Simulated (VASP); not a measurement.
Method: PBE GGA, VASP's PBE PAW potentials (set 64) (plane waves; VASP 6.6.1).

Input for VASP

### INCAR
```
ISIF  =  3   ! ions, shape and volume
ISPIN  =  2
ALGO  =  Normal   ! blocked Davidson
LORBIT  =  11
LWAVE  =  .False.
LASPH  =  .True.
EDIFFG  =  -0.01
LMAXMIX  =  4
PREC  =  Accurate
SIGMA  =  0.1
LREAL  =  .False.
IBRION  =  2   ! conjugate gradients
ENCUT  =  300   ! plane-wave cut-off (eV)
LCHARG  =  .False.
ISMEAR  =  0   ! Gaussian
SYSTEM  =  MnGe2
NSW  =  50   ! most ionic steps
MAGMOM  =  4.0 0.0 0.0
GGA  =  PE   ! PBE
EDIFF  =  1E-6   ! SCF stop (eV)
NELM  =  100   ! most electronic steps
```

KPOINTS:
```
Automatic mesh
0
Gamma
4 4 3
0 0 0
```

### POSCAR
```
MnGe2
1.0
  4.4608130000   0.0000000000   0.0000000000
 -2.2304070000   3.8631780000   0.0000000000
  0.0000000000   0.0000000000   4.8299990000
Mn Ge
1 2
Cart
  0.0000000000   0.0000000000   0.0000000000
 -0.0000025637   2.5754532877   2.4149995000
  2.2304085637   1.2877247123   2.4149995000
```

POTCAR, in this order: Mn_pv Ge_d (PBE.64 set). Program: vasp_std.

The resulting files:

**OSZICAR**
```
...
DAV:  12    -0.157514813897E+02    0.37738E-03   -0.12243E-03  1086   0.322E-01    0.182E-01
DAV:  13    -0.157514078464E+02    0.73543E-04   -0.13044E-03   866   0.177E-01    0.119E-01
DAV:  14    -0.157514450923E+02   -0.37246E-04   -0.21258E-04   976   0.673E-02    0.128E-01
DAV:  15    -0.157513849707E+02    0.60122E-04   -0.61264E-04   888   0.115E-01    0.503E-02
DAV:  16    -0.157513780141E+02    0.69566E-05   -0.56782E-05   832   0.375E-02    0.241E-02
DAV:  17    -0.157513795278E+02   -0.15137E-05   -0.65894E-06   604   0.121E-02    0.233E-02
DAV:  18    -0.157513777440E+02    0.17838E-05   -0.42118E-06   554   0.106E-02    0.104E-02
DAV:  19    -0.157513773375E+02    0.40646E-06   -0.10139E-06   422   0.522E-03
   8 F= -.15751377E+02 E0= -.15732754E+02  d E =0.223646E+00  mag=     0.0000
       N       E                     dE             d eps       ncg     rms          rms(c)
DAV:   1    -0.205004935279E+02   -0.47491E+01   -0.71438E+01   912   0.855E+01    0.200E+01
DAV:   2    -0.322518607444E+02   -0.11751E+02   -0.20270E+02   872   0.672E+01    0.411E+01
DAV:   3    -0.162309071397E+02    0.16021E+02   -0.91840E+01   844   0.550E+01    0.531E+00
DAV:   4    -0.159657079748E+02    0.26520E+00   -0.22112E+00   940   0.108E+01    0.345E+00
DAV:   5    -0.158365643473E+02    0.12914E+00   -0.64951E-01   990   0.564E+00    0.174E+00
DAV:   6    -0.158714797820E+02   -0.34915E-01   -0.71877E-02   956   0.198E+00    0.361E+00
DAV:   7    -0.158180318338E+02    0.53448E-01   -0.37523E-02   880   0.110E+00    0.849E-01
DAV:   8    -0.158235252263E+02   -0.54934E-02   -0.46003E-03   862   0.537E-01    0.289E-01
DAV:   9    -0.158246810098E+02   -0.11558E-02   -0.89167E-04   882   0.216E-01    0.341E-01
DAV:  10    -0.158246126155E+02    0.68394E-04   -0.40713E-04   868   0.120E-01    0.118E-01
DAV:  11    -0.158246187963E+02   -0.61808E-05   -0.60920E-05   848   0.478E-02    0.334E-02
DAV:  12    -0.158246212764E+02   -0.24801E-05   -0.81608E-06   750   0.207E-02    0.261E-02
DAV:  13    -0.158246202431E+02    0.10333E-05   -0.29577E-06   512   0.896E-03    0.150E-02
DAV:  14    -0.158246201594E+02    0.83756E-07   -0.33257E-07   424   0.415E-03
   9 F= -.15824620E+02 E0= -.15807525E+02  d E =0.150403E+00  mag=     0.0000
       N       E                     dE             d eps       ncg     rms          rms(c)
DAV:   1    -0.161888980017E+02   -0.36428E+00   -0.57615E+00   924   0.282E+01    0.552E+00
DAV:   2    -0.173339561190E+02   -0.11451E+01   -0.17604E+01   876   0.212E+01    0.117E+01
DAV:   3    -0.158749046923E+02    0.14591E+01   -0.98375E+00   886   0.146E+01    0.150E+00
DAV:   4    -0.158396593470E+02    0.35245E-01   -0.19850E-01  1052   0.425E+00    0.773E-01
DAV:   5    -0.158341107125E+02    0.55486E-02   -0.37165E-02   916   0.157E+00    0.246E-01
DAV:   6    -0.158351868693E+02   -0.10762E-02   -0.28498E-03  1060   0.571E-01    0.913E-01
DAV:   7    -0.158332509164E+02    0.19360E-02   -0.94951E-04   832   0.203E-01    0.282E-01
DAV:   8    -0.158332927310E+02   -0.41815E-04   -0.31154E-04  1092   0.152E-01    0.465E-02
DAV:   9    -0.158333937302E+02   -0.10100E-03   -0.55437E-05   844   0.669E-02    0.151E-02
DAV:  10    -0.158333961839E+02   -0.24537E-05   -0.30088E-06   736   0.142E-02    0.956E-03
DAV:  11    -0.158333961373E+02    0.46635E-07   -0.64282E-07   416   0.579E-03
  10 F= -.15833396E+02 E0= -.15815630E+02  d E =0.141627E+00  mag=     0.0000
       N       E                     dE             d eps       ncg     rms          rms(c)
DAV:   1    -0.205907573138E+02   -0.47574E+01   -0.61240E+01   896   0.113E+02    0.230E+01
DAV:   2    -0.425488800420E+02   -0.21958E+02   -0.35807E+02  1006   0.869E+01    0.374E+01
DAV:   3    -0.164556260629E+02    0.26093E+02   -0.80406E+01   956   0.417E+01    0.783E+00
DAV:   4    -0.160761822504E+02    0.37944E+00   -0.10083E+01   928   0.150E+01    0.548E+00
DAV:   5    -0.160083348862E+02    0.67847E-01   -0.52964E+00   852   0.109E+01    0.454E+00
DAV:   6    -0.158590513969E+02    0.14928E+00   -0.70756E-01   848   0.438E+00    0.303E+00
DAV:   7    -0.158408362647E+02    0.18215E-01   -0.13359E-02   888   0.655E-01    0.211E+00
DAV:   8    -0.158197952286E+02    0.21041E-01   -0.12483E-01   892   0.217E+00    0.792E-01
DAV:   9    -0.158243073318E+02   -0.45121E-02   -0.22936E-02   842   0.964E-01    0.508E-01
DAV:  10    -0.158236516853E+02    0.65565E-03   -0.12300E-03   850   0.188E-01    0.262E-01
DAV:  11    -0.158232177311E+02    0.43395E-03   -0.26753E-03   888   0.232E-01    0.740E-02
DAV:  12    -0.158231984424E+02    0.19289E-04   -0.12431E-04   894   0.721E-02    0.811E-03
DAV:  13    -0.158232002367E+02   -0.17942E-05   -0.41360E-06   606   0.183E-02    0.123E-02
DAV:  14    -0.158231997542E+02    0.48245E-06   -0.99235E-07   428   0.571E-03
  11 F= -.15823200E+02 E0= -.15807257E+02  d E =0.101964E-01  mag=    -0.0001
       N       E                     dE             d eps       ncg     rms          rms(c)
DAV:   1    -0.172554340398E+02   -0.14322E+01   -0.17907E+01   912   0.547E+01    0.114E+01
DAV:   2    -0.235956515514E+02   -0.63402E+01   -0.93789E+01   884   0.434E+01    0.295E+01
DAV:   3    -0.159158418905E+02    0.76798E+01   -0.51398E+01   844   0.357E+01    0.265E+00
DAV:   4    -0.158752797906E+02    0.40562E-01   -0.83424E-01   864   0.636E+00    0.148E+00
DAV:   5    -0.158505330211E+02    0.24747E-01   -0.94289E-02   894   0.191E+00    0.573E-01
DAV:   6    -0.158518146975E+02   -0.12817E-02   -0.99543E-03   914   0.876E-01    0.140E+00
DAV:   7    -0.158479583316E+02    0.38564E-02   -0.12566E-03   904   0.224E-01    0.730E-01
DAV:   8    -0.158471000148E+02    0.85832E-03   -0.11621E-03   950   0.192E-01    0.838E-02
DAV:   9    -0.158477100350E+02   -0.61002E-03   -0.16151E-04   842   0.137E-01    0.321E-02
DAV:  10    -0.158477211615E+02   -0.11126E-04   -0.57796E-06   728   0.214E-02    0.144E-02
DAV:  11    -0.158477210162E+02    0.14527E-06   -0.25404E-06   470   0.101E-02
  12 F= -.15847721E+02 E0= -.15830755E+02  d E =-.143249E-01  mag=    -0.0000
       N       E                     dE             d eps       ncg     rms          rms(c)
DAV:   1    -0.159616971988E+02   -0.11398E+00   -0.22584E+00   900   0.133E+01    0.246E+00
DAV:   2    -0.159582798515E+02    0.34173E-02   -0.11314E+00   916   0.643E+00    0.321E+00
DAV:   3    -0.158785126688E+02    0.79767E-01   -0.87799E-01   884   0.462E+00    0.126E+00
DAV:   4    -0.158540558086E+02    0.24457E-01   -0.74410E-02   958   0.213E+00    0.289E-01
DAV:   5    -0.158531169847E+02    0.93882E-03   -0.66446E-03   984   0.703E-01    0.797E-02
DAV:   6    -0.158531951884E+02   -0.78204E-04   -0.57175E-04   898   0.185E-01    0.196E-01
DAV:   7    -0.158531261390E+02    0.69049E-04   -0.32146E-05   846   0.450E-02    0.103E-01
DAV:   8    -0.158531083746E+02    0.17764E-04   -0.33370E-05   798   0.271E-02    0.127E-02
DAV:   9    -0.158531202890E+02   -0.11914E-04   -0.38536E-06   704   0.169E-02    0.792E-03
DAV:  10    -0.158531205954E+02   -0.30634E-06   -0.39316E-07   416   0.593E-03
  13 F= -.15853121E+02 E0= -.15837002E+02  d E =-.539958E-02  mag=    -0.0000
       N       E                     dE             d eps       ncg     rms          rms(c)
DAV:   1    -0.158551548722E+02   -0.20346E-02   -0.39476E-02   932   0.179E+00    0.322E-01
DAV:   2    -0.158552883212E+02   -0.13345E-03   -0.22474E-02   928   0.941E-01    0.420E-01
DAV:   3    -0.158536894871E+02    0.15988E-02   -0.16370E-02   900   0.624E-01    0.160E-01
DAV:   4    -0.158532744802E+02    0.41501E-03   -0.13146E-03   944   0.306E-01    0.969E-02
DAV:   5    -0.158534696246E+02   -0.19514E-03   -0.17014E-04   876   0.847E-02    0.326E-01
DAV:   6    -0.158531854427E+02    0.28418E-03   -0.18231E-04   912   0.826E-02    0.256E-02
DAV:   7    -0.158532480360E+02   -0.62593E-04   -0.12681E-05   808   0.300E-02    0.910E-03
DAV:   8    -0.158532523238E+02   -0.42878E-05   -0.21521E-06   704   0.134E-02    0.362E-03
DAV:   9    -0.158532523834E+02   -0.59624E-07   -0.10131E-07   416   0.327E-03
  14 F= -.15853252E+02 E0= -.15837034E+02  d E =-.553137E-02  mag=     0.0000
```

OUTCAR:
```
------------------------ aborting loop because EDIFF is reached ----------------------------------------
  FORCE on cell =-STRESS in cart. coord.  units (eV):
  Direction    XX          YY          ZZ          XY          YZ          ZX
  --------------------------------------------------------------------------------------
  Total       -0.0073757     -0.0073757     -0.0026296      0.0000000     -0.0000000      0.0000000
  in kB       -0.2591885     -0.2591886     -0.0924062      0.0000000     -0.0000000      0.0000000
  external PRESSURE =      -0.2035944 kB  Pullay stress =       0.0000000 kB
  volume of cell :       45.59
      direct lattice vectors                 reciprocal lattice vectors
     4.351342859  0.000000029 -0.000000000     0.229814112  0.132683249  0.000000000
    -2.175671892  3.768373986  0.000000000    -0.000000002  0.265366442  0.000000000
     0.000000000 -0.000000000  2.780489550     0.000000000 -0.000000000  0.359648897
 POSITION                                       TOTAL-FORCE (eV/Angst)
 -----------------------------------------------------------------------------------
      0.00000     -0.00000      0.00000        -0.000000     -0.000000     -0.000000
     -0.00000      2.51225      1.39024        -0.000000      0.000000      0.000000
      2.17567      1.25612      1.39024         0.000000     -0.000000     -0.000000
 -----------------------------------------------------------------------------------
    total drift:                                0.000000      0.000000      0.000000
  FREE ENERGIE OF THE ION-ELECTRON SYSTEM (eV)
  ---------------------------------------------------
  free  energy   TOTEN  =       -15.8532523834 eV

  energy  without entropy=      -15.8208148429  energy(sigma->0) =      -15.83703361

 total charge

# of ion       s       p       d       tot
------------------------------------------
    1        0.246   6.169   5.171  11.586
    2        1.195   1.101  10.081  12.377
    3        1.195   1.101  10.081  12.377
--------------------------------------------------
tot          2.637   8.370  25.333  36.340

 magnetization (x)

# of ion       s       p       d       tot
------------------------------------------
    1       -0.000  -0.000   0.000   0.000
    2       -0.000  -0.000  -0.000  -0.000
    3       -0.000  -0.000  -0.000  -0.000
--------------------------------------------------
tot         -0.000  -0.000   0.000   0.000

 reached required accuracy - stopping structural energy minimisation
```
(Selected blocks of OUTCAR.)

**CONTCAR**
```
MnGe2
   1.00000000000000
     4.3513428593080032    0.0000000287871781   -0.0000000000000000
    -2.1756718924533693    3.7683739857105993    0.0000000000000000
     0.0000000000000000   -0.0000000000000000    2.7804895504885150
  Mn              Ge
     1     2
Direct
     0.0000000000000000    0.0000000000000000    0.0000000000000000
     0.3333330000000032    0.6666669999999968    0.5000000000000000
     0.6666669999999968    0.3333330000000032    0.5000000000000000
```

At this cut-off the stress carries a Pulay error, which pulls relaxed volumes low. Energy and stress use the plane-wave basis of the starting cell. The run was started with a moment on Mn but ended non-magnetic, in a state that is not the lowest: its sixth ionic step (not shown) lay at -16.66 eV and 50.3 Å^3, against -15.84 eV at the end. The final cell and energy are therefore those of a higher state, not of the ground state of this structure. Other spin orders were not tried.

The structure was generated: MnGe2 was put into an ordered model structure, which need not be its known phase. This run relaxes it. Symmetry was kept, so distortions that lower it aren't found. The k-mesh is coarse (spacing up to 0.75 per Å, 2π included), so the numbers may not be converged in it. The run is one of a series of settings (EDIFFG = -0.01, IBRION = 2, ISIF = 3, NSW = 50 against the base run), some of them coarse on purpose.
